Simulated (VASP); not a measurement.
# CsBi (Pm-3m) in VASP: a series of runs

CsBi is run at these levels: PBE; tasks: single point.

Program: VASP 6.6.1. These are calculated values, not measurements. Logs are shortened: lines on timing, memory, paths and dates and some standing lists are left out, and cuts for length are marked.

**1. The cell of the first run**

The structure is cubic, space group Pm-3m (No. 221). The conventional cell has a = 4.376 Å, b = 4.376 Å, c = 4.376 Å, α = 90.00°, β = 90.00°, γ = 90.00°. Cs (site symmetry m-3m) has 8 Bi at 3.79 Å and 6 Cs at 4.38 Å within 5.0 Å. Bi (site symmetry m-3m) has 8 Cs at 3.79 Å and 6 Bi at 4.38 Å within 5.0 Å.

The cell was built from a structure type or drawn by symmetry, and may not be a known phase.

**2. Single point, PBE**

The input, INCAR:

```
PREC = Accurate ; ENCUT = 500
EDIFF = 1E-6 ; ISMEAR = 0
SIGMA = 0.1 ; LREAL = F
LASPH = T ; NELM = 120
ALGO = Normal ; ISIF = 2
LWAVE = F ; LCHARG = F
GGA = PE ; NBANDS = 19
GGA_COMPAT = F
```

The input, KPOINTS:

```
Automatic mesh
0
Gamma
  4 4 4
```

The input, POSCAR:

```
CsBi
1.0
    4.3756503200      0.0000000000      0.0000000000
    0.0000000000      4.3756503200      0.0000000000
    0.0000000000      0.0000000000      4.3756503200
Cs Bi
1 1
Direct
    0.5000000000      0.5000000000      0.5000000000
    0.0000000000      0.0000000000      0.0000000000
```

Potentials or basis: VASP PAW PBE potentials, release 64 (Cs_sv, Bi_d).

Started as:

```console
> cat potpaw_PBE.64/Cs_sv/POTCAR potpaw_PBE.64/Bi_d/POTCAR > POTCAR
> mpirun -np 1 vasp_std > vasp.out
```

OUTCAR:

```text
PREC = Accurate
   ENCUT = 500
   EDIFF = 1E-6
   ISMEAR = 0
   LREAL = F
   LASPH = T
   NELM = 120
   ISIF = 2
   GGA = PE

 ion  position               nearest neighbor table
   1  0.500  0.500  0.500-
   2  0.000  0.000  0.000-

  LATTYP: Found a simple cubic cell.
 ALAT       =     4.3756503200

  Lattice vectors:

 A1 = (   4.3756503200,   0.0000000000,   0.0000000000)
 A2 = (   0.0000000000,   4.3756503200,   0.0000000000)
 A3 = (   0.0000000000,   0.0000000000,   4.3756503200)

Analysis of symmetry for initial positions (statically):
=====================================================================
 Subroutine PRICEL returns:
 Original cell was already a primitive cell.

 Routine SETGRP: Setting up the symmetry group for a
 simple cubic supercell.

 Subroutine GETGRP returns: Found 48 space group operations
 (whereof 48 operations were pure point group operations)
 out of a pool of 48 trial point group operations.

The static configuration has the point symmetry O_h .

Analysis of symmetry for dynamics (positions and initial velocities):
=====================================================================
 Subroutine PRICEL returns:
 Original cell was already a primitive cell.

 Routine SETGRP: Setting up the symmetry group for a
 simple cubic supercell.

 Subroutine GETGRP returns: Found 48 space group operations
 (whereof 48 operations were pure point group operations)
 out of a pool of 48 trial point group operations.

The dynamic configuration has the point symmetry O_h .

 Subroutine INISYM returns: Found 48 space group operations
 (whereof 48 operations are pure point group operations),
 and found     1 'primitive' translations

----------------------------------------------------------------------------------------

                                     Primitive cell

  volume of cell :      83.7776

  direct lattice vectors                    reciprocal lattice vectors
     4.375650320  0.000000000  0.000000000     0.228537458  0.000000000  0.000000000
     0.000000000  4.375650320  0.000000000     0.000000000  0.228537458  0.000000000
     0.000000000  0.000000000  4.375650320     0.000000000  0.000000000  0.228537458

  length of vectors
     4.375650320  4.375650320  4.375650320     0.228537458  0.228537458  0.228537458

  position of ions in fractional coordinates (direct lattice)
     0.500000000  0.500000000  0.500000000
     0.000000000  0.000000000  0.000000000

  ion indices of the primitive-cell ions
   primitive index   ion index
                 1           1
                 2           2

----------------------------------------------------------------------------------------

 KPOINTS: Automatic mesh

Automatic generation of k-mesh.
 Grid dimensions read from file:
 generate k-points for:    4    4    4

 Generating k-lattice:

  Cartesian coordinates                     Fractional coordinates (reciprocal lattice)
     0.057134364  0.000000000  0.000000000     0.250000000  0.000000000  0.000000000
     0.000000000  0.057134364  0.000000000     0.000000000  0.250000000  0.000000000
     0.000000000  0.000000000  0.057134364     0.000000000  0.000000000  0.250000000

  Length of vectors
     0.057134364  0.057134364  0.057134364

  Shift w.r.t. Gamma in fractional coordinates (k-lattice)
     0.000000000  0.000000000  0.000000000

 Subroutine IBZKPT returns following result:
 ===========================================

 Found     10 irreducible k-points:

 Following reciprocal coordinates:
            Coordinates               Weight
  0.000000  0.000000  0.000000      1.000000
  0.250000  0.000000  0.000000      6.000000
  0.500000  0.000000  0.000000      3.000000
  0.250000  0.250000  0.000000     12.000000
  0.500000  0.250000  0.000000     12.000000
  0.500000  0.500000  0.000000      3.000000
  0.250000  0.250000  0.250000      8.000000
  0.500000  0.250000  0.250000     12.000000
  0.500000  0.500000  0.250000      6.000000
  0.500000  0.500000  0.500000      1.000000
   k-points           NKPTS =     10   k-points in BZ     NKDIM =     10   number of bands    NBANDS=     19
   number of dos      NEDOS =    301   number of ions     NIONS =      2
   total plane-waves  NPLWV =  32768
   dimension x,y,z NGX =    32 NGY =   32 NGZ =   32
   dimension x,y,z NGXF=    64 NGYF=   64 NGZF=   64
   ions per type =               1   1
   NGX,Y,Z   is equivalent  to a cutoff of  12.16, 12.16, 12.16 a.u.
   NGXF,Y,Z  is equivalent  to a cutoff of  24.32, 24.32, 24.32 a.u.
 SYSTEM =  unknown system
   PREC   = accura    normal or accurate (medium, high low for compatibility)
   ISTART =      0    job   : 0-new  1-cont  2-samecut
   ICHARG =      2    charge: 1-file 2-atom 10-const
   ISPIN  =      1    spin polarized calculation?
   LNONCOLLINEAR =      F non collinear calculations
   LSORBIT =      F    spin-orbit coupling
   LASPH  =      T    aspherical Exc in radial PAW
   ENCUT  =  500.0 eV  36.75 Ry    6.06 a.u.   7.98  7.98  7.98*2*pi/ulx,y,z
   NELM   =    120;   NELMIN=  2; NELMDL= -5     # of ELM steps
   EDIFF  = 0.1E-05   stopping-criterion for ELM
   LREAL  =      F    real-space projection
   EDIFFG = 0.1E-04   stopping-criterion for IOM
   NSW    =      0    number of steps for IOM
   IBRION =     -1    ionic relax: 0-MD 1-quasi-New 2-CG
   NFREE  =      0    steps in history (QN), initial steepest desc. (CG)
   ISIF   =      2    stress and relaxation
   ISYM   =      2    0-nonsym 1-usesym 2-fastsym
   POTIM  = 0.5000    time-step for ionic-motion
   TEBEG  =    0.0;   TEEND  =   0.0 temperature during run
   PSTRESS=    0.0 pullay stress
   NELECT =      24.0000    total number of electrons
   NUPDOWN=      -1.0000    fix difference up-down
   EMIN   =  10.00;   EMAX   =-10.00  energy-range for DOS
   EFERMI =   0.00;   METHOD = LEGACY
   ISMEAR =     0;   SIGMA  =   0.10  broadening in eV -4-tet -1-fermi 0-gaus
   EFERMI_NEDOS =   21; number of points for ismear=-14 and -15
   IALGO  =     38    algorithm
   IMIX   =      4    mixing-type and parameters
     AMIX     =   0.40;   BMIX     =  1.00
     AMIX_MAG =   1.60;   BMIX_MAG =  1.00
  volume/ion in A,a.u.               =      41.89       282.68
  Fermi-wavevector in a.u.,A,eV,Ry     =   1.079202  2.039396 15.846384  1.164676
  Thomas-Fermi vector in A             =   2.215161
   LORBIT       =      0    0 simple, 1 ext, 2 COOP (PROOUT), +10 PAW based schemes
   GGA     = PE    functional components
   LHFCALC =     F    Hartree Fock is set to
   AEXX    =    0.0000 exact exchange contribution
   IVDW    =     0    specifies the selected vdW correction
   LEPSILON=     F    determine dielectric tensor
   LRPA    =     F    only Hartree local field effects (RPA)
 non-spin polarized calculation
 Gauss-broadening in eV      SIGMA  =   0.10
  energy-cutoff  :      500.00
  volume of cell :       83.78
 maximum number of plane-waves:      2176
 NGX is ok and might be reduce to    32
   NGX = 15   NGY = 15   NGZ = 15

 number of electron      23.9999992 magnetization

 Free energy of the ion-electron system (eV)
  ---------------------------------------------------
  ext. energy  EPLUGINS =         0.00000000
  ---------------------------------------------------
  free energy    TOTEN  =        -4.64197358 eV

  energy without entropy =       -4.62972535  energy(sigma->0) =       -4.63584946

 E-fermi :   3.2890     XC(G=0):  -8.7660

 val. band max:        3.2455526755   @ k =   0.2500   0.2500   0.0000
 cond. band min:       3.5014820940   @ k =   0.5000   0.2500   0.2500
 fundamental gap:      0.2559294185
 Fermi energy:         3.2890295339

 k-point     1 :       0.0000    0.0000    0.0000
  band No.  band energies     occupation
      1     -18.7551      2.00000
      2     -18.7551      2.00000
      3     -18.7551      2.00000
      4     -18.7491      2.00000
      5     -18.7491      2.00000
      6     -18.1785      2.00000
[... 11 lines left out ...]
     18      10.1959      0.00000
     19      10.1959      0.00000

 k-point     2 :       0.2500    0.0000    0.0000
  band No.  band energies     occupation
      1     -18.7570      2.00000
      2     -18.7570      2.00000
      3     -18.7549      2.00000
      4     -18.7489      2.00000
      5     -18.7426      2.00000
      6     -18.1549      2.00000
[... 11 lines left out ...]
     18      10.2614      0.00000
     19      10.3761      0.00000

 k-point     3 :       0.5000    0.0000    0.0000
  band No.  band energies     occupation
      1     -18.7589      2.00000
      2     -18.7589      2.00000
      3     -18.7548      2.00000
      4     -18.7487      2.00000
      5     -18.7360      2.00000
      6     -18.1311      2.00000
[... 11 lines left out ...]
     18      10.6078      0.00000
     19      11.0398      0.00000

 k-point     4 :       0.2500    0.2500    0.0000
  band No.  band energies     occupation
      1     -18.7636      2.00000
      2     -18.7568      2.00000
      3     -18.7567      2.00000
      4     -18.7456      2.00000
      5     -18.7391      2.00000
      6     -18.1275      2.00000
[... 11 lines left out ...]
     18      10.7196      0.00000
     19      11.1402      0.00000

 k-point     5 :       0.5000    0.2500    0.0000
  band No.  band energies     occupation
      1     -18.7698      2.00000
      2     -18.7586      2.00000
      3     -18.7565      2.00000
      4     -18.7446      2.00000
      5     -18.7334      2.00000
      6     -18.1002      2.00000
[... 11 lines left out ...]
     18       9.6907      0.00000
     19      10.9347      0.00000

 k-point     6 :       0.5000    0.5000    0.0000
  band No.  band energies     occupation
      1     -18.7799      2.00000
      2     -18.7583      2.00000
      3     -18.7583      2.00000
      4     -18.7422      2.00000
      5     -18.7290      2.00000
      6     -18.0699      2.00000
[... 11 lines left out ...]
     18      12.2057      0.00000
     19      12.4209      0.00000

 k-point     7 :       0.2500    0.2500    0.2500
  band No.  band energies     occupation
      1     -18.7654      2.00000
      2     -18.7587      2.00000
      3     -18.7587      2.00000
      4     -18.7390      2.00000
      5     -18.7390      2.00000
      6     -18.1042      2.00000
[... 11 lines left out ...]
     18      10.1989      0.00000
     19      10.1989      0.00000

 k-point     8 :       0.5000    0.2500    0.2500
  band No.  band energies     occupation
      1     -18.7693      2.00000
      2     -18.7608      2.00000
      3     -18.7585      2.00000
      4     -18.7388      2.00000
      5     -18.7324      2.00000
      6     -18.0808      2.00000
[... 11 lines left out ...]
     18      11.3561      0.00000
     19      11.4006      0.00000

 k-point     9 :       0.5000    0.5000    0.2500
  band No.  band energies     occupation
      1     -18.7712      2.00000
      2     -18.7605      2.00000
      3     -18.7605      2.00000
      4     -18.7355      2.00000
      5     -18.7289      2.00000
      6     -18.0612      2.00000
[... 11 lines left out ...]
     18      12.3293      0.00000
     19      12.6959      0.00000

 k-point    10 :       0.5000    0.5000    0.5000
  band No.  band energies     occupation
      1     -18.7628      2.00000
      2     -18.7628      2.00000
      3     -18.7628      2.00000
      4     -18.7288      2.00000
      5     -18.7288      2.00000
      6     -18.0523      2.00000
[... 11 lines left out ...]
     18      12.1679      0.00000
     19      12.1693      0.00000

------------------------ aborting loop because EDIFF is reached ----------------------------------------

  FORCE on cell =-STRESS in cart. coord.  units (eV):
  Direction    XX          YY          ZZ          XY          YZ          ZX
  --------------------------------------------------------------------------------------
  -------------------------------------------------------------------------------------
  Total        1.0994473      1.0994473      1.0994473     -0.0000000     -0.0000000      0.0000000
  in kB       21.0260243     21.0260243     21.0260243     -0.0000000     -0.0000000      0.0000000
  external PRESSURE =      21.0260243 kB  Pullay stress =       0.0000000 kB

 VOLUME and BASIS-vectors are now :
 -----------------------------------------------------------------------------
  energy-cutoff  :      500.00
  volume of cell :       83.78
      direct lattice vectors                 reciprocal lattice vectors
     4.375650320  0.000000000  0.000000000     0.228537458  0.000000000  0.000000000
     0.000000000  4.375650320  0.000000000     0.000000000  0.228537458  0.000000000
     0.000000000  0.000000000  4.375650320     0.000000000  0.000000000  0.228537458

 POSITION                                       TOTAL-FORCE (eV/Angst)
 -----------------------------------------------------------------------------------
      2.18783      2.18783      2.18783         0.000000      0.000000      0.000000
      0.00000      0.00000      0.00000         0.000000      0.000000      0.000000
 -----------------------------------------------------------------------------------
    total drift:                                0.000000      0.000000     -0.000000

  FREE ENERGIE OF THE ION-ELECTRON SYSTEM (eV)
  ---------------------------------------------------
  free  energy   TOTEN  =        -4.6419735781 eV

  energy  without entropy=       -4.6297253490  energy(sigma->0) =       -4.63584946
```

It took 5.9 s on 1 thread of Intel Xeon 6975P-C (Granite Rapids), shared host; peak memory 0.17 GiB.

Results:

```
Free energy            : -4.6420 eV
Pressure               : 2.1 GPa
Band gap on the k mesh : zero (bands 12 and 13 overlap by 2.78 eV)
```

Levels at points of the mesh, in eV from the Fermi level:
```csv
k point,band 8,band 9,band 10,band 11,band 12,band 13,band 14,band 15,band 16,band 17
"(0.00, 0.00, 0.00)",-8.18,-8.18,-8.18,1.14,1.14,1.14,2.50,2.50,3.53,6.91
"(0.50, 0.00, 0.00)",-8.07,-8.07,-7.82,-2.05,0.60,0.60,3.48,5.60,6.15,7.28
"(0.50, 0.50, 0.00)",-8.76,-8.76,-8.01,-0.55,-0.55,1.42,2.80,3.96,4.91,4.91
"(0.50, 0.50, 0.50)",-8.55,-8.55,-8.55,-1.64,-1.64,-1.64,6.50,6.50,6.50,8.88
```

Caveat: spin-orbit coupling is left out, which moves the levels of the heavy elements.

**3. Single point, PBE**

This run uses another cell than the first one, of 47.80 Å³/atom.

The input, INCAR:

```
ALGO = Normal
EDIFF = 1E-6
ENCUT = 520
GGA = PE
ISIF = 2
ISMEAR = 0
LASPH = T
LCHARG = T
LELF = T
LREAL = F
LVHAR = T
LWAVE = F
NBANDS = 19
NELM = 100
PREC = Accurate
SIGMA = 0.1
```

The input, KPOINTS:

```
k-points
0
Gamma
  12 12 12
```

The input, POSCAR:

```
CsBi
1.0
    4.5726144028      0.0000000000      0.0000000000
    0.0000000000      4.5726144028      0.0000000000
    0.0000000000      0.0000000000      4.5726144028
Cs Bi
1 1
Direct
    0.5000000000      0.5000000000      0.5000000000
    0.0000000000      0.0000000000      0.0000000000
```

Potentials or basis: VASP PAW PBE potentials, release 64 (Cs_sv, Bi_d).

Started as:

```console
> cat potpaw_PBE.64/Cs_sv/POTCAR potpaw_PBE.64/Bi_d/POTCAR > POTCAR
> mpirun -np 1 vasp_std > vasp.out
```

Wall time 1.8 min (1 thread of AMD EPYC 9R14 (Zen 4), shared host); peak memory 0.27 GiB.

Results (log left out):

* Free energy: -4.6656 eV
* Pressure: 0.0 GPa
* Band gap on the k mesh: zero (bands 12 and 13 overlap by 2.22 eV)

Levels at points of the mesh, in eV from the Fermi level:
| k point | band 8 | band 9 | band 10 | band 11 | band 12 | band 13 | band 14 | band 15 | band 16 | band 17 |
| --- | --- | --- | --- | --- | --- | --- | --- | --- | --- | --- |
| (0.00, 0.00, 0.00) | -8.45 | -8.45 | -8.45 | 0.72 | 0.72 | 0.72 | 2.51 | 2.51 | 2.66 | 6.40 |
| (0.50, 0.00, 0.00) | -8.38 | -8.38 | -8.25 | -1.96 | 0.39 | 0.39 | 3.42 | 5.18 | 5.33 | 6.51 |
| (0.50, 0.50, 0.00) | -8.84 | -8.84 | -8.34 | -0.77 | -0.77 | 1.02 | 2.60 | 3.57 | 4.65 | 4.65 |
| (0.50, 0.50, 0.50) | -8.71 | -8.71 | -8.71 | -1.49 | -1.49 | -1.49 | 5.70 | 5.70 | 5.70 | 7.83 |

Caveat: spin-orbit coupling is left out, which moves the levels of the heavy elements.

The gap in the log of VASP goes by the Fermi energy; the results here count the filled bands.